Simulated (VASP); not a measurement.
Method: modified Becke-Johnson potential (mBJ), VASP's PBE PAW potentials (set 64) (plane waves; VASP).

VASP input:

KPOINTS:
```
Automatic
0
Gamma
4 4 4
```

**INCAR**
```
# general
SYSTEM  = Ga3In5P8
PREC    = Accurate
ENCUT   = 400   # plane-wave cut-off (eV)
LREAL   = Auto   # projection in real space or not
LASPH   = .TRUE.   # aspherical one-centre terms

# electronic loop
EDIFF   = 1E-6
NELM    = 200   # most electronic steps
ALGO    = Normal
LMAXMIX = 4   # l cut-off of mixed one-centre charges
LMIXTAU = .TRUE.

# smearing
ISMEAR  = 0   # Gaussian
SIGMA   = 0.05   # width (eV)

# functional
METAGGA = MBJ

# ions
ISIF    = 0

# output
LWAVE   = .FALSE.
LCHARG  = .FALSE.
```

POSCAR:
```
Ga3In5P8
1
   -0.0021388445     5.7911364789     5.7911364789
    5.7889976344     0.0000000000     5.7889976344
    5.7889976344     5.7889976344     0.0000000000
In P Ga
5 8 3
Direct
  0.9993161993   0.9998819672   0.9998819672
  0.9993161993   0.9998819672   0.5009198664
  0.9993161993   0.5009198664   0.9998819672
  0.9994630096   0.5001789968   0.5001789968
  0.5010949119   0.9996350294   0.9996350294
  0.1248509567   0.1250496811   0.1250496811
  0.1411868757   0.1194941686   0.6196594778
  0.1411868757   0.6196594778   0.1194941686
  0.1411868757   0.6196594778   0.6196594778
  0.6148668899   0.1351771528   0.1351771528
  0.6148668899   0.1351771528   0.6147788047
  0.6148668899   0.6147788047   0.1351771528
  0.6106223538   0.6297925488   0.6297925488
  0.4992862912   0.0011411314   0.4997862886
  0.4992862912   0.4997862886   0.0011411314
  0.4992862912   0.4997862886   0.4997862886
```

POTCAR, in this order: In_d P Ga_d (PBE.64 set). Program: vasp_std. Read from the step before: WAVECAR.

The run wrote:

**OUTCAR**
```
 ion  position               nearest neighbor table
   1  0.999  1.000  1.000-   6 2.51   7 2.54   8 2.54  10 2.57
   2  0.999  1.000  0.501-   6 2.51   7 2.54   9 2.54  11 2.57
   3  0.999  0.501  1.000-   6 2.51   8 2.54   9 2.54  12 2.57
   4  0.999  0.500  0.500-   9 2.55   7 2.55   8 2.55  13 2.60
   5  0.501  1.000  1.000-   6 2.52  11 2.57  12 2.57  10 2.57
   6  0.125  0.125  0.125-   1 2.51   2 2.51   3 2.51   5 2.52
   7  0.141  0.119  0.620-  14 2.40   2 2.54   1 2.54   4 2.55
   8  0.141  0.620  0.119-  15 2.40   3 2.54   1 2.54   4 2.55
   9  0.141  0.620  0.620-  16 2.40   3 2.54   2 2.54   4 2.55
  10  0.615  0.135  0.135-  14 2.44  15 2.44   1 2.57   5 2.57
  11  0.615  0.135  0.615-  16 2.44  14 2.44   2 2.57   5 2.57
  12  0.615  0.615  0.135-  16 2.44  15 2.44   3 2.57   5 2.57
  13  0.611  0.630  0.630-  14 2.48  15 2.48  16 2.48   4 2.60
  14  0.499  0.001  0.500-   7 2.40  10 2.44  11 2.44  13 2.48
  15  0.499  0.500  0.001-   8 2.40  10 2.44  12 2.44  13 2.48
  16  0.499  0.500  0.500-   9 2.40  11 2.44  12 2.44  13 2.48
  LATTYP: Found a trigonal (rhomboedric) cell.
 ALAT       =     8.1899040293
 COS(alpha) =     0.5003692966
 Subroutine PRICEL returns:
 Original cell was already a primitive cell.
 Subroutine GETGRP returns: Found  6 space group operations
The static configuration has the point symmetry C_1h.
 The point group associated with its full space group is C_3v.
The dynamic configuration has the point symmetry C_1h.
 Subroutine INISYM returns: Found  6 space group operations
 Subroutine IBZKPT returns following result:
 Found     13 irreducible k-points:

 Following reciprocal coordinates:
            Coordinates               Weight
  0.000000  0.000000  0.000000      1.000000
  0.250000  0.000000  0.000000      2.000000
  0.500000  0.000000  0.000000      1.000000
  0.000000  0.250000  0.000000      6.000000
  0.250000  0.250000  0.000000      6.000000
  0.500000  0.250000  0.000000      6.000000
 -0.250000  0.250000  0.000000      6.000000
  0.000000  0.500000  0.000000      3.000000
  0.250000  0.500000  0.000000      6.000000
  0.500000  0.500000  0.000000      3.000000
 -0.000000  0.500000  0.250000     12.000000
  0.250000  0.500000  0.250000      6.000000
 -0.250000  0.500000  0.250000      6.000000
   k-points           NKPTS =     13   k-points in BZ     NKDIM =     13   number of bands    NBANDS=     86
   number of dos      NEDOS =    301   number of ions     NIONS =     16
   total plane-waves  NPLWV = 157464
   dimension x,y,z NGX =    54 NGY =   54 NGZ =   54
   dimension x,y,z NGXF=   108 NGYF=  108 NGZF=  108
   ions per type =               5   8   3
   PREC   = accura    normal or accurate (medium, high low for compatibility)
   ISTART =      1    job   : 0-new  1-cont  2-samecut
   ICHARG =      0    charge: 1-file 2-atom 10-const
   ISPIN  =      1    spin polarized calculation?
   LNONCOLLINEAR =      F non collinear calculations
   LSORBIT =      F    spin-orbit coupling
   INIWAV =      1    electr: 0-lowe 1-rand  2-diag
   ENCUT  =  400.0 eV  29.40 Ry    5.42 a.u.  13.36 13.35 13.35*2*pi/ulx,y,z
   NELM   =    200;   NELMIN=  2; NELMDL=  0     # of ELM steps
   EDIFF  = 0.1E-05   stopping-criterion for ELM
   LREAL  =      T    real-space projection
   NLSPLINE    = F    spline interpolate recip. space projectors
   LMAXMIX     =    4 max onsite mixed and CHGCAR
   VOSKOWN=      0    Vosko Wilk Nusair interpolation
   EDIFFG = 0.1E-04   stopping-criterion for IOM
   NSW    =      0    number of steps for IOM
   NBLOCK =      1;   KBLOCK =      1    inner block; outer block
   IBRION =     -1    ionic relax: 0-MD 1-quasi-New 2-CG
   NFREE  =      0    steps in history (QN), initial steepest desc. (CG)
   ISIF   =      0    stress and relaxation
   ISYM   =      2    0-nonsym 1-usesym 2-fastsym
   TEIN   =    0.0    initial temperature
   TEBEG  =    0.0;   TEEND  =   0.0 temperature during run
   SMASS  =  -3.00    Nose mass-parameter (am)
...
```

OSZICAR:
```
       N       E                     dE             d eps       ncg     rms          rms(c)
DAV:   1     0.193179275274E+04    0.19318E+04   -0.94370E+00  3092   0.205E+01    0.431E+00
DAV:   2     0.193026212388E+04   -0.15306E+01   -0.13907E+01  2236   0.161E+01    0.890E+00
DAV:   3     0.193095949200E+04    0.69737E+00   -0.75124E-01  2698   0.399E+00    0.811E+00
DAV:   4     0.193113538959E+04    0.17590E+00   -0.43249E-02  3240   0.754E-01    0.825E+00
DAV:   5     0.193137877292E+04    0.24338E+00   -0.61687E-03  2868   0.286E-01    0.779E+00
DAV:   6     0.193790087855E+04    0.65221E+01   -0.21976E+00  2344   0.447E+00    0.677E+00
DAV:   7     0.193823178280E+04    0.33090E+00   -0.46451E-01  2346   0.219E+00    0.596E+00
DAV:   8     0.193825958922E+04    0.27806E-01   -0.20915E-02  2994   0.505E-01    0.614E+00
DAV:   9     0.193828093069E+04    0.21341E-01   -0.15582E-03  3436   0.150E-01    0.622E+00
DAV:  10     0.193824969972E+04   -0.31231E-01   -0.13418E-03  2622   0.117E-01    0.637E+00
DAV:  11     0.193786767411E+04   -0.38203E+00   -0.12254E-01  2900   0.125E+00    0.202E+00
DAV:  12     0.193770659170E+04   -0.16108E+00   -0.44654E-02  2724   0.604E-01    0.856E-01
DAV:  13     0.193764975506E+04   -0.56837E-01   -0.41662E-03  2912   0.244E-01    0.104E+00
DAV:  14     0.193791969141E+04    0.26994E+00   -0.14561E-02  2748   0.413E-01    0.490E-01
DAV:  15     0.193820641661E+04    0.28673E+00   -0.28097E-02  2868   0.719E-01    0.569E-01
DAV:  16     0.193812897433E+04   -0.77442E-01   -0.52084E-03  2394   0.291E-01    0.601E-01
DAV:  17     0.193805449893E+04   -0.74475E-01   -0.23744E-03  2928   0.161E-01    0.444E-01
DAV:  18     0.193798672947E+04   -0.67769E-01   -0.30778E-03  3052   0.141E-01    0.185E-01
DAV:  19     0.193796415230E+04   -0.22577E-01   -0.62752E-04  3412   0.725E-02    0.106E-01
DAV:  20     0.193802187543E+04    0.57723E-01   -0.24636E-04  2626   0.494E-02    0.214E-01
DAV:  21     0.193802386215E+04    0.19867E-02   -0.10092E-04  2560   0.532E-02    0.899E-02
DAV:  22     0.193802410401E+04    0.24186E-03   -0.51032E-05  2396   0.293E-02    0.128E-01
DAV:  23     0.193802682321E+04    0.27192E-02   -0.99220E-06  2084   0.117E-02    0.119E-01
DAV:  24     0.193801671731E+04   -0.10106E-01   -0.42757E-05  2180   0.211E-02    0.975E-02
DAV:  25     0.193800962682E+04   -0.70905E-02   -0.20303E-05  2562   0.134E-02    0.845E-02
DAV:  26     0.193800931990E+04   -0.30693E-03   -0.16192E-06  1494   0.559E-03    0.730E-02
DAV:  27     0.193801029421E+04    0.97431E-03   -0.86254E-07  1384   0.497E-03    0.594E-02
DAV:  28     0.193800840388E+04   -0.18903E-02   -0.34023E-07  1312   0.395E-03    0.512E-02
DAV:  29     0.193800738053E+04   -0.10234E-02   -0.72300E-07  1298   0.342E-03    0.478E-02
DAV:  30     0.193800706761E+04   -0.31291E-03   -0.40968E-07  1292   0.243E-03    0.442E-02
DAV:  31     0.193800775854E+04    0.69092E-03   -0.13223E-07  1268   0.236E-03    0.410E-02
DAV:  32     0.193800736149E+04   -0.39705E-03   -0.59318E-07  1262   0.321E-03    0.281E-02
DAV:  33     0.193800652279E+04   -0.83869E-03   -0.36399E-07  1256   0.245E-03    0.225E-02
DAV:  34     0.193800629727E+04   -0.22552E-03   -0.28843E-07  1262   0.231E-03    0.196E-02
DAV:  35     0.193800582100E+04   -0.47627E-03   -0.35331E-07  1256   0.207E-03    0.133E-02
DAV:  36     0.193800553852E+04   -0.28249E-03   -0.23947E-07  1262   0.210E-03    0.881E-03
DAV:  37     0.193800544494E+04   -0.93578E-04   -0.17901E-07  1250   0.166E-03    0.505E-03
DAV:  38     0.193800540905E+04   -0.35887E-04   -0.10975E-07  1262   0.134E-03    0.250E-03
DAV:  39     0.193800544402E+04    0.34971E-04   -0.60107E-08  1250   0.108E-03    0.135E-03
DAV:  40     0.193800544312E+04   -0.90328E-06   -0.36328E-08  1262   0.721E-04
   1 F= 0.19380054E+04 E0= 0.19380054E+04  d E =-.235924E-13
```

File OUTCAR:
```
------------------------ aborting loop because EDIFF is reached ----------------------------------------
  volume of cell :      388.22
      direct lattice vectors                 reciprocal lattice vectors
    -0.002138845  5.791136479  5.791136479    -0.086322898  0.086322898  0.086322898
     5.788997634  0.000000000  5.788997634     0.086354792 -0.086354792  0.086386685
     5.788997634  5.788997634  0.000000000     0.086354792  0.086386685 -0.086354792
 POSITION                                       TOTAL-FORCE (eV/Angst)
 -----------------------------------------------------------------------------------
     11.57449     11.57549     11.57549        -0.047615      0.298741      0.298741
      8.68600      8.68700     11.57549        -0.298741      0.047615      0.298741
      8.68600     11.57549      8.68700        -0.298741      0.298741      0.047615
      5.78893      8.68356      8.68356        -0.267497      0.267497      0.267497
     11.57270      8.68879      8.68879         0.175233     -0.175233     -0.175233
      1.44756      1.44694      1.44694        -0.060291      0.060291      0.060291
      4.27866      4.40484      1.50938        -0.018029      0.018029      0.054078
      4.27866      1.50938      4.40484        -0.018029      0.054078      0.018029
      7.17411      4.40484      4.40484        -0.054078      0.018029      0.018029
      1.56377      4.34332      4.34332        -0.128679      0.031052      0.031052
      4.34018      7.11973      4.34332        -0.031052      0.128679      0.031052
      4.34018      4.34332      7.11973        -0.031052      0.031052      0.128679
      7.29043      7.18206      7.18206        -0.115576      0.115576      0.115576
      2.89880      5.78470      2.89804         0.617277     -0.617277      0.040408
      2.89880      2.89804      5.78470         0.617277      0.040408     -0.617277
      5.78546      5.78470      5.78470        -0.040408     -0.617277     -0.617277
 -----------------------------------------------------------------------------------
    total drift:                                0.822040     -0.819776     -0.819777
  FREE ENERGIE OF THE ION-ELECTRON SYSTEM (eV)
  ---------------------------------------------------
  free  energy   TOTEN  =      1938.0054431207 eV

  energy  without entropy=     1938.0054431207  energy(sigma->0) =     1938.00544312

     CMBJ =    1.0000

     CMBJA=   -0.0120

     CMBJB=    1.0230

     CMBJE=    0.5000

    CMBJ =    1.2183
```
(Selected blocks of OUTCAR.)

File OUTCAR:
```
 val. band max:        4.5556067017   @ k =   0.0000   0.0000   0.0000

 cond. band min:       6.0120533124   @ k =   0.0000   0.0000   0.0000


 Fermi energy:         4.8021704796

 k-point     1 :       0.0000    0.0000    0.0000
  band No.  band energies     occupation
      1     -10.2783      2.00000
      2     -10.2782      2.00000
      3     -10.2741      2.00000
      4     -10.2655      2.00000
      5     -10.2473      2.00000
      6     -10.2471      2.00000
      7     -10.2111      2.00000
      8     -10.2109      2.00000
      9     -10.2107      2.00000
     10     -10.1387      2.00000
     11     -10.1386      2.00000
     12     -10.1310      2.00000
     13     -10.1288      2.00000
     14     -10.1200      2.00000
     15     -10.1200      2.00000
     16     -10.0503      2.00000
     17      -9.9772      2.00000
     18      -9.9771      2.00000
     19      -9.9154      2.00000
     20      -9.9099      2.00000
     21      -9.9096      2.00000
     22      -9.8675      2.00000
     23      -9.8649      2.00000
     24      -9.8646      2.00000
     25      -9.8286      2.00000
     26      -9.8257      2.00000
     27      -9.8256      2.00000
     28      -9.7977      2.00000
     29      -9.7960      2.00000
     30      -9.7960      2.00000
     31      -9.7450      2.00000
     32      -9.7450      2.00000
     33      -9.7207      2.00000
     34      -9.7207      2.00000
     35      -9.7017      2.00000
     36      -9.7017      2.00000
     37      -9.7005      2.00000
     38      -9.6796      2.00000
     39      -9.6637      2.00000
     40      -9.6636      2.00000
     41      -6.8775      2.00000
     42      -5.2588      2.00000
     43      -5.2587      2.00000
     44      -5.2129      2.00000
     45      -5.2055      2.00000
     46      -4.5663      2.00000
     47      -4.5662      2.00000
     48      -4.5250      2.00000
     49      -1.3766      2.00000
     50      -1.3762      2.00000
     51      -1.1117      2.00000
...
```

mBJ is a potential without an energy functional, so only the levels count. Unless said otherwise, spin-orbit coupling is left out, though it shifts the bands of the heavy elements here.

The cell's shape comes from a PBE relaxation. It is a hypothetical ordered arrangement that stands for a zinc-blende GaP–InP alloy. The primitive cell is doubled along each axis, so X and L of the zinc-blende zone fold onto Γ, and band edges both at Γ don't by themselves show a direct gap.
